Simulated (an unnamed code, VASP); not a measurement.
# MgBe2SeS2: VASP beside the unnamed code

```
CELL_PARAMETERS angstrom
3.99660 0.00000 0.00000
-1.99830 3.46116 0.00000
0.00000 0.00000 8.70076
ATOMIC_POSITIONS crystal
Mg 0.00000 0.00000 0.00000
Be 0.33333 0.66667 0.50000
Be 0.66667 0.33333 0.50000
Se 0.00000 0.00000 0.50000
S 0.00000 0.00000 0.71790
S 0.00000 0.00000 0.28210
```

Alike in both runs: task relaxation of cell and atoms; functional PBE; k mesh 6 × 6 × 2; occupations gaussian, width 0.1 eV; no spin polarisation.

```csv
,VASP,unnamed code
version,VASP 6.6.1,unnamed code
potentials or method,"VASP PAW PBE potentials, release 64 (Mg, Be, Se, S)","scalar-relativistic, plane waves, PAW"
plane-wave cutoff (eV),600,420
valence electrons in the cell,24,42
```

VASP gave:

| Quantity | Value |
| --- | --- |
| gap on the k mesh at the Fermi level, each at its own relaxed structure (eV) | none |
| relaxed volume (Å³/atom) | 27.37 |
| relaxed cell length with the largest relative difference (Å) | 11.625 |
| energy change over the relaxation (meV/atom) | -698 |

Q: Estimate the unnamed code's values.

A: gap on the k mesh at the Fermi level, each at its own relaxed structure (eV): none; relaxed volume (Å³/atom): 24.58; relaxed cell length with the largest relative difference (Å): 9.279; energy change over the relaxation (meV/atom): -774.

A gap of «none» marks a metal or a gap that the smearing closes. One of these differences is far larger than is usual between the two programs; its cause wasn't traced. The two sets of potentials don't hold the same shells in valence.

Caveats: the k mesh is coarse (spacing up to 0.36 Å⁻¹), so the values aren't converged; the volume moved by over 15 % (VASP).

Run times:

- unnamed code: 32 s of wall time on 1 thread of an Intel Xeon at 2.7 GHz, started by `dft run input.yaml --threads 1 --pin off --max-ram 2560MiB --backend cpu --events-out ev --progress --plain --runs-dir out`.

Each time is that of a single run on a host shared with other jobs, which can slow it. The unnamed code's time covers its whole relaxation, of 8 steps. The unnamed code was a development build.
